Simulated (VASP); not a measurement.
A VASP calculation is set up with these files.

File POSCAR:
```
SrSe
1
    0.0000000000     3.1200000000     3.1200000000
    3.1200000000     0.0000000000     3.1200000000
    3.1200000000     3.1200000000     0.0000000000
Sr Se
1 1
Cartesian
  0.0000000000   0.0000000000   0.0000000000
  0.5000000000   0.5000000000   0.5000000000
```

### INCAR
```
SYSTEM = SrSe
PREC = Accurate
ENCUT = 400
EDIFF = 1E-6
NELM = 100
ALGO = Normal
LREAL = .FALSE.
LASPH = .TRUE.
ISMEAR = 0
SIGMA = 0.05
GGA = PE
LMAXMIX = 4
LWAVE = .FALSE.
LCHARG = .FALSE.
ISIF = 2
```

File KPOINTS:
```
Automatic mesh
0
Gamma
6 6 6
0 0 0
```

POTCAR, in this order: Sr_sv Se (PBE.64 set). Program: vasp_std.

The run wrote:

File standard output:
```
 POSCAR found type information on POSCAR SrSe
 POSCAR found :  2 types and       2 ions
 Reading from existing POTCAR
 Reading from existing POTCAR
 LDA part: xc-table for (Slater+PW92), standard interpolation

 -----------------------------------------------------------------------------
|                                                                             |
|           W    W    AA    RRRRR   N    N  II  N    N   GGGG   !!!           |
|           W    W   A  A   R    R  NN   N  II  NN   N  G    G  !!!           |
|           W    W  A    A  R    R  N N  N  II  N N  N  G       !!!           |
|           W WW W  AAAAAA  RRRRR   N  N N  II  N  N N  G  GGG   !            |
|           WW  WW  A    A  R   R   N   NN  II  N   NN  G    G                |
|           W    W  A    A  R    R  N    N  II  N    N   GGGG   !!!           |
|                                                                             |
|     The distance between some ions is very small. Please check the          |
|     nearest-neighbor list in the OUTCAR file.                               |
|     I HOPE YOU KNOW WHAT YOU ARE DOING!                                     |
|                                                                             |
 -----------------------------------------------------------------------------

 POSCAR, INCAR and KPOINTS ok, starting setup
 WAVECAR not read
 entering main loop
       N       E                     dE             d eps       ncg     rms          rms(c)
DAV:   1     0.283352294024E+03    0.28335E+03   -0.81440E+03   912   0.991E+02
DAV:   2     0.206618592381E+03   -0.76734E+02   -0.70224E+02   964   0.228E+02
DAV:   3     0.201749898751E+03   -0.48687E+01   -0.46773E+01   916   0.519E+01
DAV:   4     0.201569508408E+03   -0.18039E+00   -0.17997E+00  1080   0.108E+01
DAV:   5     0.201564675420E+03   -0.48330E-02   -0.48328E-02   992   0.146E+00    0.535E+02
DAV:   6     0.210322173517E+03    0.87575E+01   -0.14255E+01   812   0.291E+01    0.239E+02
DAV:   7     0.211567013682E+03    0.12448E+01   -0.31473E+00   944   0.134E+01    0.772E+01
DAV:   8     0.211657226359E+03    0.90213E-01   -0.93230E-01  1072   0.673E+00    0.108E+01
DAV:   9     0.211697192428E+03    0.39966E-01   -0.17286E-01   800   0.308E+00    0.846E+00
DAV:  10     0.211696136306E+03   -0.10561E-02   -0.87299E-03   980   0.853E-01    0.126E+00
DAV:  11     0.211696807405E+03    0.67110E-03   -0.92940E-04  1100   0.242E-01    0.748E-01
DAV:  12     0.211696827912E+03    0.20507E-04   -0.88657E-05  1156   0.826E-02    0.194E-01
DAV:  13     0.211696828551E+03    0.63941E-06   -0.20540E-05   896   0.341E-02    0.112E-01
DAV:  14     0.211696825637E+03   -0.29138E-05   -0.24762E-06   860   0.138E-02    0.235E-02
DAV:  15     0.211696825030E+03   -0.60737E-06   -0.37860E-07   416   0.498E-03
   1 F= 0.21169683E+03 E0= 0.21169813E+03  d E =-.261343E-02
```

### OUTCAR
```
------------------------ aborting loop because EDIFF is reached ----------------------------------------
  FORCE on cell =-STRESS in cart. coord.  units (eV):
  Direction    XX          YY          ZZ          XY          YZ          ZX
  --------------------------------------------------------------------------------------
  Total      218.8167896    218.8167896    218.8167896    221.3281248    221.3281248    221.3281248
  in kB     5771.6162379   5771.6162379   5771.6162379   5837.8564151   5837.8564151   5837.8564151
  external PRESSURE =    5771.6162379 kB  Pullay stress =       0.0000000 kB
  volume of cell :       60.74
      direct lattice vectors                 reciprocal lattice vectors
     0.000000000  3.120000000  3.120000000    -0.160256410  0.160256410  0.160256410
     3.120000000  0.000000000  3.120000000     0.160256410 -0.160256410  0.160256410
     3.120000000  3.120000000  0.000000000     0.160256410  0.160256410 -0.160256410
 POSITION                                       TOTAL-FORCE (eV/Angst)
 -----------------------------------------------------------------------------------
      0.00000      0.00000      0.00000      -442.296173   -442.296173   -442.296173
      0.50000      0.50000      0.50000       442.296173    442.296173    442.296173
 -----------------------------------------------------------------------------------
    total drift:                               -0.000492     -0.000492     -0.000491
  FREE ENERGIE OF THE ION-ELECTRON SYSTEM (eV)
  ---------------------------------------------------
  free  energy   TOTEN  =       211.6968250300 eV

  energy  without entropy=      211.6994384629  energy(sigma->0) =      211.69813175
```
(Selected blocks of OUTCAR.)

Problem. Read the log: what went wrong, and how is it fixed?

Solution. The cause: fractional coordinates stand under the word Cartesian. The run ends without an error. Against the sound run, the energy per atom (σ→0) rises by 110.480 eV/atom; the pressure goes up by 575.88 GPa; the largest force goes up by 766.079 eV/Å; the band gap decreases by 2.17 eV. To mend it, correct POSCAR.
### POSCAR
```
SrSe
1
    0.0000000000     3.1200000000     3.1200000000
    3.1200000000     0.0000000000     3.1200000000
    3.1200000000     3.1200000000     0.0000000000
Sr Se
1 1
Direct
  0.0000000000   0.0000000000   0.0000000000
  0.5000000000   0.5000000000   0.5000000000
```
The mended run (PBE GGA, plane waves, VASP's PBE PAW potentials (set 64)) converges, and its OSZICAR ends with
```
   1 F= -.92625615E+01 E0= -.92625615E+01  d E =-.692061E-22
```

The compound is SrSe in the rock salt structure. The cell was not relaxed at this level, atoms are displaced from their ideal sites.
